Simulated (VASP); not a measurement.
Energy against volume of Mg$_{2}$Ge (antifluorite). These are PBE GGA with D3 dispersion (zero damping), VASP's PBE PAW potentials (set 64) (plane waves; VASP) values and carry that method's errors. Settings: 520 eV cut-off, 6×6×6 Γ-centred mesh, Gaussian smearing of 0.050 eV, potentials Mg Ge_d.

| V (Å³/atom) | E (eV/atom) |
|---|---|
| 20.447 | -3.00173 |
| 21.080 | -3.00583 |
| 21.712 | -3.00358 |
| 22.345 | -2.99589 |

Fit these four points and predict the energy of the run at 19.815 Å³/atom.

A cubic in V^(−2/3), the third-order Birch-Murnaghan form, passes through the four points with V0 = 21.16 Å³/atom and B0 = 53 GPa, and gives -2.9902 eV/atom there. The run gave -2.9902 eV/atom, +0.0 meV/atom from the fit; all five points give B0 = 53 GPa.

The compound is Mg2Ge in the antifluorite structure. It was relaxed first.
